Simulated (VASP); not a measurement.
# CrTe2 in VASP: further runs

Runs on CrTe2. Level: PBE. Tasks: single point.

Program: VASP 6.6.1. These are calculated values, not measurements. Logs are shortened: lines on timing, memory, paths and dates and some standing lists are left out, and cuts for length are marked.

## Step 1: The cell of the first run

The cell holds a sheet with vacuum, 3 atoms: a = 3.482 Å, b = 3.482 Å, c = 31.000 Å, α = 90.00°, β = 90.00°, γ = 120.00°.

## Step 2: Single point, PBE

Input file INCAR:

```
PREC = Accurate
ENCUT = 520
EDIFF = 1E-6
ISMEAR = 0
SIGMA = 0.01
LREAL = F
LASPH = T
NELM = 60
ALGO = Normal
ISIF = 2
LWAVE = F
LCHARG = F
LDIPOL = T
IDIPOL = 3
DIPOL = 0.5 0.5 0.323
GGA = PE
NBANDS = 19
```

Input file KPOINTS:

```
Automatic mesh
0
Gamma
  12 12 1
```

Input file POSCAR:

```
CrTe2
1.0
    3.4816133192      0.0000000000      0.0000000000
   -1.7408066596      3.0151655806      0.0000000000
    0.0000000000      0.0000000000     31.0000000000
Cr Te
1 2
Direct
    0.3333333333      0.6666666667      0.3225806452
    0.6666666667      0.3333333333      0.3776519681
    0.6666666667      0.3333333333      0.2675093223
```

Potentials or basis: VASP PAW PBE potentials, release 64 (Cr_pv, Te).

Run with:

```
$ cat potpaw_PBE.64/Cr_pv/POTCAR potpaw_PBE.64/Te/POTCAR > POTCAR
$ mpirun -np 1 vasp_std > vasp.out
```

OUTCAR:

```text
PREC = Accurate
   ENCUT = 520
   EDIFF = 1E-6
   ISMEAR = 0
   LREAL = F
   LASPH = T
   NELM = 60
   ISIF = 2
   GGA = PE

 ion  position               nearest neighbor table
   1  0.333  0.667  0.323-   2 2.64   3 2.64   2 2.64   3 2.64   2 2.64   3 2.64
   2  0.667  0.333  0.378-   1 2.64   1 2.64   1 2.64   3 3.41
   3  0.667  0.333  0.268-   1 2.64   1 2.64   1 2.64   2 3.41

  LATTYP: Found a hexagonal cell.
 ALAT       =     3.4816133192
 C/A-ratio  =     8.9039181431

  Lattice vectors:

 A1 = (   3.4816133192,   0.0000000000,   0.0000000000)
 A2 = (  -1.7408066596,   3.0151655806,   0.0000000000)
 A3 = (   0.0000000000,   0.0000000000,  31.0000000000)

Analysis of symmetry for initial positions (statically):
=====================================================================
 Subroutine PRICEL returns:
 Original cell was already a primitive cell.

 Routine SETGRP: Setting up the symmetry group for a
 hexagonal supercell.

 Subroutine GETGRP returns: Found 12 space group operations
 (whereof  6 operations were pure point group operations)
 out of a pool of 24 trial point group operations.

The static configuration has the point symmetry C_3v.
 The point group associated with its full space group is D_3h.

Analysis of symmetry for dynamics (positions and initial velocities):
=====================================================================
 Subroutine PRICEL returns:
 Original cell was already a primitive cell.

 Routine SETGRP: Setting up the symmetry group for a
 hexagonal supercell.

 Subroutine GETGRP returns: Found 12 space group operations
 (whereof  6 operations were pure point group operations)
 out of a pool of 24 trial point group operations.

The dynamic configuration has the point symmetry C_3v.
 The point group associated with its full space group is D_3h.

 Subroutine INISYM returns: Found 12 space group operations
 (whereof  6 operations are pure point group operations),
 and found     1 'primitive' translations

----------------------------------------------------------------------------------------

                                     Primitive cell

  volume of cell :     325.4269

  direct lattice vectors                    reciprocal lattice vectors
     3.481613319  0.000000000  0.000000000     0.287223166  0.165828372  0.000000000
    -1.740806660  3.015165581  0.000000000     0.000000000  0.331656744  0.000000000
     0.000000000  0.000000000 31.000000000     0.000000000  0.000000000  0.032258065

  length of vectors
     3.481613319  3.481613319 31.000000000     0.331656744  0.331656744  0.032258065

  position of ions in fractional coordinates (direct lattice)
     0.333333333  0.666666667  0.322580645
     0.666666667  0.333333333  0.377651968
     0.666666667  0.333333333  0.267509322

  ion indices of the primitive-cell ions
   primitive index   ion index
                 1           1
                 2           2
                 3           3

----------------------------------------------------------------------------------------

 KPOINTS: Automatic mesh

Automatic generation of k-mesh.
 Grid dimensions read from file:
 generate k-points for:   12   12    1

 Generating k-lattice:

  Cartesian coordinates                     Fractional coordinates (reciprocal lattice)
     0.023935264  0.013819031  0.000000000     0.083333333  0.000000000  0.000000000
     0.000000000  0.027638062  0.000000000     0.000000000  0.083333333  0.000000000
     0.000000000  0.000000000  0.032258065     0.000000000  0.000000000  1.000000000

  Length of vectors
     0.027638062  0.027638062  0.032258065

  Shift w.r.t. Gamma in fractional coordinates (k-lattice)
     0.000000000  0.000000000  0.000000000

 Subroutine IBZKPT returns following result:
 ===========================================

 Found     19 irreducible k-points:

 Following reciprocal coordinates:
            Coordinates               Weight
  0.000000  0.000000  0.000000      1.000000
  0.083333 -0.000000  0.000000      6.000000
  0.166667 -0.000000  0.000000      6.000000
  0.250000  0.000000  0.000000      6.000000
  0.333333 -0.000000  0.000000      6.000000
  0.416667  0.000000  0.000000      6.000000
[... 11 lines left out ...]
  0.333333  0.250000  0.000000     12.000000
  0.333333  0.333333  0.000000      2.000000
   k-points           NKPTS =     19   k-points in BZ     NKDIM =     19   number of bands    NBANDS=     19
   number of dos      NEDOS =    301   number of ions     NIONS =      3
   total plane-waves  NPLWV = 188160
   dimension x,y,z NGX =    28 NGY =   28 NGZ =  240
   dimension x,y,z NGXF=    56 NGYF=   56 NGZF=  480
   ions per type =               1   2
   NGX,Y,Z   is equivalent  to a cutoff of  13.37, 13.37, 12.87 a.u.
   NGXF,Y,Z  is equivalent  to a cutoff of  26.74, 26.74, 25.74 a.u.
 SYSTEM =  unknown system
   PREC   = accura    normal or accurate (medium, high low for compatibility)
   ISTART =      0    job   : 0-new  1-cont  2-samecut
   ICHARG =      2    charge: 1-file 2-atom 10-const
   ISPIN  =      1    spin polarized calculation?
   LNONCOLLINEAR =      F non collinear calculations
   LSORBIT =      F    spin-orbit coupling
   LASPH  =      T    aspherical Exc in radial PAW
   ENCUT  =  520.0 eV  38.22 Ry    6.18 a.u.   6.47  6.47 57.64*2*pi/ulx,y,z
   NELM   =     60;   NELMIN=  2; NELMDL= -5     # of ELM steps
   EDIFF  = 0.1E-05   stopping-criterion for ELM
   LREAL  =      F    real-space projection
   EDIFFG = 0.1E-04   stopping-criterion for IOM
   NSW    =      0    number of steps for IOM
   IBRION =     -1    ionic relax: 0-MD 1-quasi-New 2-CG
   NFREE  =      0    steps in history (QN), initial steepest desc. (CG)
   ISIF   =      2    stress and relaxation
   ISYM   =      2    0-nonsym 1-usesym 2-fastsym
   POTIM  = 0.5000    time-step for ionic-motion
   TEBEG  =    0.0;   TEEND  =   0.0 temperature during run
   PSTRESS=    0.0 pullay stress
   NELECT =      24.0000    total number of electrons
   NUPDOWN=      -1.0000    fix difference up-down
   EMIN   =  10.00;   EMAX   =-10.00  energy-range for DOS
   EFERMI =   0.00;   METHOD = LEGACY
   ISMEAR =     0;   SIGMA  =   0.01  broadening in eV -4-tet -1-fermi 0-gaus
   EFERMI_NEDOS =   21; number of points for ismear=-14 and -15
   IALGO  =     38    algorithm
   IMIX   =      4    mixing-type and parameters
     AMIX     =   0.40;   BMIX     =  1.00
     AMIX_MAG =   1.60;   BMIX_MAG =  1.00
  volume/ion in A,a.u.               =     108.48       732.03
  Fermi-wavevector in a.u.,A,eV,Ry     =   0.686532  1.297357  6.412782  0.471326
  Thomas-Fermi vector in A             =   1.766787
   LORBIT       =      0    0 simple, 1 ext, 2 COOP (PROOUT), +10 PAW based schemes
   GGA     = PE    functional components
   LHFCALC =     F    Hartree Fock is set to
   AEXX    =    0.0000 exact exchange contribution
   IVDW    =     0    specifies the selected vdW correction
   LEPSILON=     F    determine dielectric tensor
   LRPA    =     F    only Hartree local field effects (RPA)
 non-spin polarized calculation
 Gauss-broadening in eV      SIGMA  =   0.01
  energy-cutoff  :      520.00
  volume of cell :      325.43
 maximum number of plane-waves:      8863
 NGX is ok and might be reduce to    28
   NGX = 13   NGY = 13   NGZ =115

 dipolmoment           0.000000      0.000000      0.000000 electrons x Angstroem

 number of electron      24.0000002 magnetization

 dipolmoment           0.000000      0.000000     -0.000001 electrons x Angstroem

 Free energy of the ion-electron system (eV)
  ---------------------------------------------------
  ext. energy  EPLUGINS =         0.00000000
  ---------------------------------------------------
  free energy    TOTEN  =       -16.05381130 eV

  energy without entropy =      -16.05381130  energy(sigma->0) =      -16.05381130

 E-fermi :  -1.9360     XC(G=0):  -2.6660

 val. band max:       -2.1115635142   @ k =   0.3333   0.3333   0.0000
 cond. band min:      -1.5860839908   @ k =   0.3333   0.3333   0.0000
 fundamental gap:      0.5254795235
 Fermi energy:        -1.9360442606

 k-point     1 :       0.0000    0.0000    0.0000
  band No.  band energies     occupation
      1     -44.8957      2.00000
      2     -44.8715      2.00000
      3     -44.8715      2.00000
      4     -15.0520      2.00000
      5     -14.0208      2.00000
      6      -7.1111      2.00000
[... 11 lines left out ...]
     18       2.3149      0.00000
     19       2.7393      0.00000

 k-point     2 :       0.0833   -0.0000    0.0000
  band No.  band energies     occupation
      1     -44.8952      2.00000
      2     -44.8735      2.00000
      3     -44.8720      2.00000
      4     -14.9549      2.00000
      5     -13.9365      2.00000
      6      -7.0130      2.00000
[... 11 lines left out ...]
     18       2.4329      0.00000
     19       2.8550      0.00000

 k-point     3 :       0.1667   -0.0000    0.0000
  band No.  band energies     occupation
      1     -44.8941      2.00000
      2     -44.8789      2.00000
      3     -44.8732      2.00000
      4     -14.6706      2.00000
      5     -13.6901      2.00000
      6      -6.7317      2.00000
[... 11 lines left out ...]
     18       2.7732      0.00000
     19       3.1972      0.00000

 k-point     4 :       0.2500    0.0000    0.0000
  band No.  band energies     occupation
      1     -44.8926      2.00000
      2     -44.8862      2.00000
      3     -44.8750      2.00000
      4     -14.2253      2.00000
      5     -13.3051      2.00000
      6      -6.3221      2.00000
[... 297 lines left out ...]
     18       3.8142      0.00000
     19       4.6634      0.00000

 k-point    18 :       0.3333    0.2500    0.0000
  band No.  band energies     occupation
      1     -44.8960      2.00000
      2     -44.8889      2.00000
      3     -44.8868      2.00000
      4     -12.7183      2.00000
      5     -12.0162      2.00000
      6      -6.9811      2.00000
[... 11 lines left out ...]
     18       3.3237      0.00000
     19       4.7463      0.00000

 k-point    19 :       0.3333    0.3333    0.0000
  band No.  band energies     occupation
      1     -44.8940      2.00000
      2     -44.8900      2.00000
      3     -44.8887      2.00000
      4     -12.6092      2.00000
      5     -11.9219      2.00000
      6      -6.5886      2.00000
[... 11 lines left out ...]
     18       2.6881      0.00000
     19       5.0437      0.00000

------------------------ aborting loop because EDIFF is reached ----------------------------------------

 vacuum level on the upper side and lower side of the slab       (xc-potential included)        -0.006        -0.006

  FORCE on cell =-STRESS in cart. coord.  units (eV):
  Direction    XX          YY          ZZ          XY          YZ          ZX
  --------------------------------------------------------------------------------------
  -------------------------------------------------------------------------------------
  Total       -0.0504696     -0.0504696     -0.0115931      0.0000000      0.0000000     -0.0000000
  in kB       -0.2484776     -0.2484776     -0.0570765      0.0000000      0.0000000     -0.0000000
  external PRESSURE =      -0.1846772 kB  Pullay stress =       0.0000000 kB

 VOLUME and BASIS-vectors are now :
 -----------------------------------------------------------------------------
  energy-cutoff  :      520.00
  volume of cell :      325.43
      direct lattice vectors                 reciprocal lattice vectors
     3.481613319  0.000000000  0.000000000     0.287223166  0.165828372  0.000000000
    -1.740806660  3.015165581  0.000000000     0.000000000  0.331656744  0.000000000
     0.000000000  0.000000000 31.000000000     0.000000000  0.000000000  0.032258065

 POSITION                                       TOTAL-FORCE (eV/Angst)
 -----------------------------------------------------------------------------------
     -0.00000      2.01011     10.00000        -0.000000      0.000000     -0.000000
      1.74081      1.00506     11.70721         0.000000     -0.000000     -0.000637
      1.74081      1.00506      8.29279         0.000000     -0.000000      0.000637
 -----------------------------------------------------------------------------------
    total drift:                                0.000000     -0.000000      0.000108

  FREE ENERGIE OF THE ION-ELECTRON SYSTEM (eV)
  ---------------------------------------------------
  free  energy   TOTEN  =       -16.0538113007 eV

  energy  without entropy=      -16.0538113007  energy(sigma->0) =      -16.05381130

 vacuum level on the upper side and lower side of the slab         2.714         2.714
```

Wall time 2.4 min (1 thread of Intel Xeon Platinum 8375C at 2.90GHz (Ice Lake), shared host); peak memory 0.51 GiB.

What came out:

| Item | Value |
| --- | --- |
| Free energy | -16.0538 eV |
| Band gap on the k mesh | 0.53 eV |

Caveat: spin-orbit coupling is left out, which moves the levels of the heavy elements. Spin polarisation is off, so any magnetic state and its effect on volume and gap are missing.

## Step 3: Single point, PBE

Input file INCAR:

```
PREC = Accurate
ENCUT = 520
EDIFF = 1E-6
ISMEAR = 0
SIGMA = 0.01
LREAL = False
LASPH = True
NELM = 60
ALGO = Normal
ISIF = 2
LWAVE = False
LCHARG = False
LDIPOL = True
IDIPOL = 3
DIPOL = 0.5 0.5 0.323
GGA = PE
NBANDS = 19
```

Input file KPOINTS:

```
regular mesh
0
Gamma
  12 12 1
```

Input file POSCAR:

```
CrTe2
1.0
    3.4815293492      0.0000000000      0.0000000000
   -1.7407646746      3.0150928604      0.0000000000
    0.0000000000      0.0000000000     31.0000000000
Cr Te
1 2
Direct
    0.3333333333      0.6666666667      0.3225806452
    0.6666666667      0.3333333333      0.3776514955
    0.6666666667      0.3333333333      0.2675097949
```

Potentials or basis: VASP PAW PBE potentials, release 64 (Cr_pv, Te).

Run with:

```
$ cat potpaw_PBE.64/Cr_pv/POTCAR potpaw_PBE.64/Te/POTCAR > POTCAR
$ mpirun -np 1 vasp_std > vasp.out
```

Wall time 2.6 min (1 thread of Intel Xeon Platinum 8375C at 2.90GHz (Ice Lake), shared host); peak memory 0.52 GiB.

It converged, with:

```yaml
Free_energy: -16.0538 eV
Band_gap_on_the_k_mesh: 0.53 eV
```

Levels at points of the mesh, in eV from the valence-band top:
| k point | band 8 | band 9 | band 10 | band 11 | band 12 | band 13 | band 14 | band 15 | band 16 | band 17 |
| --- | --- | --- | --- | --- | --- | --- | --- | --- | --- | --- |
| (0.00, 0.00, 0.00) | -1.23 | -1.23 | -0.64 | -0.64 | -0.25 | 3.11 | 3.11 | 3.11 | 3.11 | 4.04 |
| (0.50, 0.00, 0.00) | -3.13 | -1.79 | -1.26 | -0.66 | -0.46 | 0.75 | 0.91 | 2.63 | 2.88 | 3.41 |

Caveat: spin-orbit coupling is left out, which moves the levels of the heavy elements. Spin polarisation is off, so any magnetic state and its effect on volume and gap are missing.
